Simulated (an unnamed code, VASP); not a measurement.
# Cross-check of GaN between VASP and the unnamed code, part 2 of 3

One calculation is typed for both programs; each brings its own data sets. How far apart do they land? The cell is taken from a series of runs on this material, whose earlier steps may have relaxed, scaled, displaced or heated it; both programs get it as it stands.

VASP 6.6.1 and the unnamed code.

So far: The starting structure; VASP: zone-centre phonons, PBE, pair 1.

## 3. The unnamed code: zone-centre phonons, PBE, pair 1

Level of this step: the unnamed code beside VASP: Kohn-Sham DFT, plane waves, PBE (unnamed code).

The unnamed code runs on its PAW soft_1 files.

The same cell, functional and mesh now go to the unnamed code, which takes its cutoff from its data sets.

The input, input.yaml:

```yaml
crystal:
  lattice:
    - [3.2121250345, 0.0, 0.0]
    - [-1.6060625173, 2.8374175176, 0.0]
    - [0.0, 0.0, 23.8]
  atoms:
    - { symbol: Ga, position: [0.3345787585, 0.669157517, 0.4201680672] }
    - { symbol: "N", position: [0.6654212415, 0.330842483, 0.4201680672] }
  periodic: [true, true, false]
kpoints:
  mp_grid: { grid: [9, 9, 1] }
hamiltonian:
  xc: pbe
  pseudopotentials: { kind: paw, paw: { folder: soft_1 } }
scf:
  occupations: { method: fixed }
output:
  eigenvalues: true
phonons:
  method: dfpt
```

The run is started by

```bash
dft run input.yaml --threads 4 --pin off --max-ram 16384MiB --backend cpu --events-out ev --progress --plain --runs-dir out
```

Numbers of over 12 decimals in the logs are rounded to 6 here.

Output:

```text
Warning: crystal.symmetry: narrowed to the stabiliser of the run's FFT grids — unitary ops 4 → 2. A phonons.method: dfpt run fills in the rows of the dynamical matrix that it does not solve by its symmetry operations, which is exact only for operations that map its FFT grids onto themselves: filled in by any other, the frequencies could depend on the order in which like atoms are typed, or, by more than the grids' own error, on where the crystal sits among the grids' points. Excluded: 2 operations. The run can therefore solve more perturbations, solve them on more k-points, or both, and cost more. [rest of the remark cut]
Engine: dft, x86_64-unknown-linux-gnu
Pseudopotentials: kind: paw
Pseudopotential: Ga, paw, valence charge 13, recommended cutoff 420 eV (normal), soft_1/Ga.paw
Pseudopotential: N, paw, valence charge 5, recommended cutoff 420 eV (normal), soft_1/N.paw
Functional definition: PBE
  parameter kappa = 0.804
  parameter beta = 0.066725
  exchange = pbe_x(kappa = kappa, mu = beta*pi^2/3)
  correlation = pbe_c(beta = beta)
Crystal: 2 atoms, lattice volume = 216.917 Å³
Basis set: ecut = 420 eV, 4303 PW (Γ), exchange–correlation on 48×48×320 points (8 copies of the dense FFT grid, shifted against one another)
Bands: 13, of which v1, the nominal top of the filled ones, is band 9 counted from 1 (8 counted from 0)
Symmetry: 4 space group operations
k-points: 25 of 81 (irreducible under 2 space group operations, time reversal used)
Non-local potential: Ga, projectors of the file, l = 0: 2, l = 1: 2, l = 2: 3, l = 3: 1
Non-local potential: N, projectors of the file, l = 0: 2, l = 1: 2, l = 2: 1
PAW form: soft (Blöchl's): semilocal exchange-correlation on the pseudo side does not see the compensation charge
PAW one-centre angular grid: Ga, 590 points (default); XC on 64 Gauss nodes
PAW one-centre angular grid: N, 110 points (default); XC on 64 Gauss nodes
Initial density: superposition of atomic densities (neutral atoms: chi_scale 0, normalization atom)
Initial wavefunctions: pseudopotential atomic-orbital guess
Functional: x = pbe(κ = 0.804, μ = 0.219515), c = pbe(β = 0.066725)
SCF iter   1: F=—  HF=-4169.945736 eV  |F-HF|=—  |Δ(HF+E_count)|=         —  Δρ=5.96e-2  dr2=1.01e1  ethr=3.10e-3  ⟨swp⟩=5.8  Hψ=1883  notcnv=0  defer=50
preconditioner: auto → none  [insulator: Δε(μ)=4.082 eV  Ē_g=16.771 eV  n_scr=12 (ndim 8)  ℏωp=10.7 eV  f_vac=0.790  ε∞_Penn≈1.4]
SCF iter   2: F=—  HF=-4168.286681 eV  |F-HF|=—  |Δ(HF+E_count)|=    1.66e0  Δρ=4.72e-2  dr2=4.32e0  ethr=3.10e-3  ⟨swp⟩=4.1  Hψ=1046  notcnv=0  defer=48
SCF iter   3: F=—  HF=-4167.213725 eV  |F-HF|=—  |Δ(HF+E_count)|=    1.07e0  Δρ=9.57e-3  dr2=1.20e-1  ethr=3.10e-3  ⟨swp⟩=3.1  Hψ=903  notcnv=0  defer=49
SCF iter   4: F=—  HF=-4167.213650 eV  |F-HF|=—  |Δ(HF+E_count)|=   7.43e-5  Δρ=3.89e-3  dr2=3.15e-2  ethr=6.65e-4  ⟨swp⟩=3.4  Hψ=725  notcnv=0  defer=50
SCF iter   5: F=—  HF=-4167.198763 eV  |F-HF|=—  |Δ(HF+E_count)|=   1.49e-2  Δρ=1.32e-3  dr2=5.19e-3  ethr=1.75e-4  ⟨swp⟩=2.6  Hψ=686  notcnv=0  defer=49
SCF iter   6: F=—  HF=-4167.197362 eV  |F-HF|=—  |Δ(HF+E_count)|=   1.40e-3  Δρ=6.81e-4  dr2=1.16e-3  ethr=2.88e-5  ⟨swp⟩=2.2  Hψ=501  notcnv=0  defer=50
SCF iter   7: F=—  HF=-4167.197017 eV  |F-HF|=—  |Δ(HF+E_count)|=   3.45e-4  Δρ=1.09e-4  dr2=2.68e-5  ethr=6.43e-6  ⟨swp⟩=2.8  Hψ=581  notcnv=0  defer=50
SCF iter   8: F=—  HF=-4167.197014 eV  |F-HF|=—  |Δ(HF+E_count)|=   2.86e-6  Δρ=2.04e-5  dr2=6.15e-7  ethr=1.49e-7  ⟨swp⟩=2.4  Hψ=596  notcnv=0  defer=50
SCF iter   9: F=—  HF=-4167.197005 eV  |F-HF|=—  |Δ(HF+E_count)|=   9.92e-6  Δρ=7.63e-6  dr2=6.48e-8  ethr=3.42e-9  ⟨swp⟩=3.2  Hψ=706  notcnv=0  defer=43
SCF iter  10: F=—  HF=-4167.197004 eV  |F-HF|=—  |Δ(HF+E_count)|=   3.76e-8  Δρ=2.04e-6  dr2=4.71e-9  ethr=3.60e-10  ⟨swp⟩=2.5  Hψ=599  notcnv=0  defer=43
SCF iter  11: F=-4167.197004 eV  HF=-4167.197004 eV  |F-HF|=3.46e-11  |Δ(HF+E_count)|=   3.44e-9  Δρ=2.40e-7  dr2=6.69e-11  ethr=1.00e-12  ⟨swp⟩=14.1  Hψ=3499  notcnv=0
SCF 1 converged in 11 iterations: F = -4167.197004 eV  dr2 = 6.69e-11
  greatest PAW one-centre occupation: 0.996 electrons in one spin orbital (limit 2), on the Ga atom at site 0 (counted from 0), in its partial waves of l = 2
DFPT response loops at Γ: preconditioner auto → none (the input reference at scf.mixing.eps_inf says where Resta's filter doesn't serve); β = 0.50; Broyden in place of MSR1
SCF converged after 11 iterations
Free energy (F): -4167.197004 eV
Harris-Foulkes:  -4167.197004 eV  (|F-HF|=3.46e-11)
Internal energy: -4167.197004 eV  (E = F + TS)
E sigma→0 (E₀):  -4167.197004 eV
Fermi energy:    -5.303636 eV
--- Per-component energies (eV) ---
  E_band       = -269.918159
  E_kinetic    = 237.243142
  E_local      = -18939.194798  (includes V_loc(G=0)·N_el)
  E_nonlocal   = -56.032931
  E_hartree    = 9524.452598
  E_xc         = -120.834976
  E_vxc        = -128.736171  (∫ρ·V_xc dr)
  E_paw        = -2122.286432  (= ΣΔE_a)
  E_vpaw       = -432.102935  (= ΣTr[D̂ρ^β])
  E_aug_tail   = 0.000673  (compensation charges beyond the density's cutoff)
  E_ewald      = 7309.455720
  E_smearing   = -0.000000  (= −TS)
  E_closure    = -0.000000  (closes the sum)
  Σ components = -4167.197004   (vs F -4167.197004, Δ=0.00e0)
--- Band table (eV; the first three rows and the last of 25) ---
  k-point 0: bands = [... 5 lower, -17.8225, -7.7829, -5.7626, -5.5839, -3.3360, -0.5428 (-0.5454°), -0.1896, 0.5785]
  k-point 1: bands = [... 5 lower, -17.7565, -7.5991, -6.7752, -5.8098, -2.5819, -0.3913 (-0.3930°), 0.1038, 0.7635]
  k-point 2: bands = [... 5 lower, -17.5438, -8.5076, -7.0829, -6.3341, -1.4944, -0.0848 (-0.0851°), 0.8616, 1.2819]
  k-point 24: bands = [... 5 lower, -16.8273, -10.2445, -8.2120, -5.9574, -0.1017, 0.4233, 2.5384, 2.8555]
  ° read free of the cell's end (the report's vacuum.weakly_bound_levels)
--- Phonons (Γ-DFPT): 6 representative perturbations + reference, on 25 of 81 k-points (Σ response iterations 28) ---
  ASR residual: 6.003e-4 → 0.000e0 eV/Å²; symmetrization residual: 1.496e-6 eV/Å²
  The last average, over the group as it would stand without the narrowing to the FFT grids, took up to 2.989e-7 eV/Å² of the zone centre's force constants
  ASR residual per site (eV/Å²): 6.00e-4 5.37e-4
  Γ frequencies (cm⁻¹): 0.00 0.00 0.00 289.90 667.32 667.83
  non-analytic LO–TO correction: not included (Born effective charges unavailable; polar crystals: no LO–TO splitting at Γ)
```

Wall time 6.2 s (4 threads of AMD EPYC 9R45 (Zen 5), shared host); peak memory 0.75 GiB.

## 4. Differences

Known differences besides the potentials themselves: fixed occupations in the unnamed code, narrow Gaussian smearing in VASP; the unnamed code cuts the interaction across the vacuum, VASP repeats the sheet without a dipole correction; the cutoff is 420 eV in the unnamed code and 600 eV in VASP. Total energies have different zeros and are not compared.

The two programs side by side:

| quantity | unnamed code | VASP | difference |
| --- | --- | --- | --- |
| optical mode 1 (cm⁻¹) | 289.9 | 288.6 | +0.47 % |
| optical mode 2 (cm⁻¹) | 667.3 | 661.3 | +0.91 % |
| optical mode 3 (cm⁻¹) | 667.8 | 661.7 | +0.92 % |

Modes are paired by rising frequency, not by their patterns, so a pair may set unlike modes beside each other; they are those without the splitting of longitudinal modes. Where the cell holds vacuum, a pressure given here is an average over it and none of the material.

## 5. VASP: zone-centre phonons, PBE, pair 2

Second derivatives magnify differences that forces hide, and they need a tight electronic threshold.

The input, INCAR:

```
SYSTEM = GaN
PREC = Accurate
ENCUT = 600
EDIFF = 1E-08
NELM = 120
ISMEAR = 0
SIGMA = 0.01
LREAL = .FALSE.
ALGO = Normal
GGA = PE
NBANDS = 15
LORBIT = 11
LWAVE = .FALSE.
LCHARG = .FALSE.
ISIF = 2
IBRION = 8
LASPH = .TRUE.
GGA_COMPAT = .FALSE.
EFERMI = MIDGAP
NELMDL = -8
KPAR = 2
```

The input, POSCAR:

```
GaN
1.0
    3.3084887855      0.0000000000      0.0000000000
   -1.6542443928      2.7817818800      0.0000000000
    0.0000000000      0.0000000000     23.8000000000
Ga N
1 1
Direct
    0.3314548946      0.6629097891      0.4201680672
    0.6685451055      0.3370902109      0.4201680672
```

The input, KPOINTS:

```
Automatic mesh
0
Gamma
9 9 1
0 0 0
```

PAW data sets: Ga_d and N (PBE family, release 64).

The run is started by

```bash
mpirun -np 2 vasp_std
```

Output:

```text
[... set-up lines as in an earlier step ...]
 entering main loop
       N       E                     dE             d eps       ncg     rms          rms(c)
DAV:   1     0.118059457313E+03    0.11806E+03   -0.81109E+03   774   0.107E+03
DAV:   2     0.821830619184E+01   -0.10984E+03   -0.10037E+03   977   0.223E+02
DAV:   3    -0.131739291106E+02   -0.21392E+02   -0.21011E+02   894   0.904E+01
DAV:   4    -0.142155391184E+02   -0.10416E+01   -0.10403E+01   986   0.259E+01
[...]
DAV:  29    -0.114225229490E+02   -0.36355E-07   -0.27196E-09   690   0.489E-04    0.179E-04
DAV:  30    -0.114225229781E+02   -0.29090E-07   -0.10462E-09   641   0.316E-04    0.108E-04
DAV:  31    -0.114225229805E+02   -0.24606E-08   -0.18941E-10   732   0.159E-04
   1 F= -.11422523E+02 E0= -.11422523E+02  d E =0.000000E+00
 Linear response reoptimize wavefunctions to high precision
DAV:   1    -0.114225229830E+02   -0.24957E-08   -0.79376E-11   620   0.147E-04
DAV:   2    -0.114225229830E+02   -0.13642E-10   -0.66598E-12   676   0.538E-05
 Linear response DOF=           6
 Linear response progress:
[...]
RMM:  13    -0.231861337945E+00    0.92056E-07   -0.10422E-08  1551   0.939E-05    0.913E-06
RMM:  14    -0.231861373027E+00   -0.35082E-07   -0.10459E-08  1584   0.725E-05    0.361E-06
RMM:  15    -0.231861366073E+00    0.69543E-08   -0.14965E-08  1640   0.607E-05    0.114E-06
 first order change of Fermi-energy   0.26461E-02
 force on displaced ion       2 direction 2 :   0.000 -17.983   0.000
 Linear response progress:
  Degree of freedom:   6/  6
       N       E                     dE             d eps       ncg     rms          rms(c)
RMM:   1    -0.256037794370E+00   -0.25604E+00    0.17428E-01  1439   0.294E+00
RMM:   2    -0.258105963403E+00   -0.20682E-02   -0.65772E-03  1301   0.709E-01    0.114E-01
RMM:   3    -0.258878474927E+00   -0.77251E-03   -0.14706E-03  1517   0.250E-01    0.532E-02
RMM:   4    -0.259829577954E+00   -0.95110E-03   -0.58401E-04  1517   0.131E-01    0.140E-02
[...]
RMM:  15    -0.259828822491E+00    0.26179E-07   -0.74972E-09  1627   0.857E-05    0.488E-06
RMM:  16    -0.259828801028E+00    0.21463E-07   -0.14932E-08  1601   0.692E-05    0.127E-06
RMM:  17    -0.259828796728E+00    0.42998E-08   -0.31033E-08  1606   0.519E-05    0.158E-06
 first order change of Fermi-energy  -0.68155E-04
 force on displaced ion       2 direction 3 :   0.000  -0.000  -3.608
 Linear response finished
```

From OUTCAR (step 5):

```text
  Total       -2.2348353     -0.9577630     -0.0346627      0.0000000      0.0000000      0.0000000
  in kB      -16.3465616     -7.0054966     -0.2535384      0.0000000      0.0000000      0.0000000
  external PRESSURE =      -7.8685322 kB  Pullay stress =       0.0000000 kB

 POSITION                                       TOTAL-FORCE (eV/Angst)
 -----------------------------------------------------------------------------------
      0.00000      1.84407     10.00000        -0.000000      0.003302      0.000000
      1.65424      0.93771     10.00000         0.000000     -0.003302      0.000000
 -----------------------------------------------------------------------------------
    total drift:                                0.000004      0.000234     -0.000150

[... 1 part as in an earlier step ...]

[... 1 further part left out ...]
```

## 6. The unnamed code: zone-centre phonons, PBE, pair 2

The same cell, functional and mesh now go to the unnamed code, which takes its cutoff from its data sets.

The cell is taken from a series of runs on this material, whose earlier steps may have relaxed, scaled, displaced or heated it; both programs get it as it stands.

input.yaml, the sections that differ from step 3:

```yaml
crystal:
  lattice:
    - [3.3084887855, 0.0, 0.0]
    - [-1.6542443928, 2.78178188, 0.0]
    - [0.0, 0.0, 23.8]
  atoms:
    - { symbol: Ga, position: [0.3314548946, 0.6629097891, 0.4201680672] }
    - { symbol: "N", position: [0.6685451054, 0.3370902109, 0.4201680672] }
  periodic: [true, true, false]
# kpoints, hamiltonian, scf, output, phonons: as in step 3
```

The run is started by

```bash
dft run input.yaml --threads 4 --pin off --max-ram 16384MiB --backend cpu --events-out ev --progress --plain --runs-dir out
```

Output:

```text
[...]
Crystal: 2 atoms, lattice volume = 219.043 Å³
Basis set: ecut = 420 eV, 4351 PW (Γ), exchange–correlation on 48×48×320 points (8 copies of the dense FFT grid, shifted against one another)
Bands: 13, of which v1, the nominal top of the filled ones, is band 9 counted from 1 (8 counted from 0)
Symmetry: 4 space group operations
[...]
k-point 24: bands = [... 5 lower, -16.9466, -10.2863, -8.1118, -6.0021, -0.2214, 0.3648, 2.5090, 2.6992]
  ° read free of the cell's end (the report's vacuum.weakly_bound_levels)
[...]
ASR residual: 3.421e-4 → 0.000e0 eV/Å²; symmetrization residual: 1.171e-6 eV/Å²
[...]
ASR residual per site (eV/Å²): 2.73e-4 3.42e-4
  Γ frequencies (cm⁻¹): 0.00 0.00 0.00 291.92 648.42 653.17
[...]
[key lines of the parts left out:]
SCF converged after 11 iterations
Free energy (F): -4167.179272 eV
Fermi energy:    -5.307677 eV
```

Wall time 6.3 s (4 threads of AMD EPYC 9R45 (Zen 5), shared host); peak memory 0.76 GiB.

## 7. Comparison

Compared:

| quantity | unnamed code | VASP | difference |
| --- | --- | --- | --- |
| optical mode 1 (cm⁻¹) | 291.9 | 290.3 | +0.57 % |
| optical mode 2 (cm⁻¹) | 648.4 | 642.8 | +0.88 % |
| optical mode 3 (cm⁻¹) | 653.2 | 647.5 | +0.87 % |

Modes are paired by rising frequency, not by their patterns, so a pair may set unlike modes beside each other; they are those without the splitting of longitudinal modes. Where the cell holds vacuum, a pressure given here is an average over it and none of the material.

[end of part 2 of 3]

[Lines on the potential files, build, host, timing and source positions are cut from VASP's logs without a mark.]

[Logs are printed without paths, hosts, clocks, repeated set-up lines and the standing remarks that a program may print on its own settings, such as how far it seeks lower states.]

[Hosts, paths, dates, database ids (printed as entryN), source tags and the programs' standing remarks are cut or masked in the printed files.]

[VASP runs that did not converge can be left out without a line of their own.]
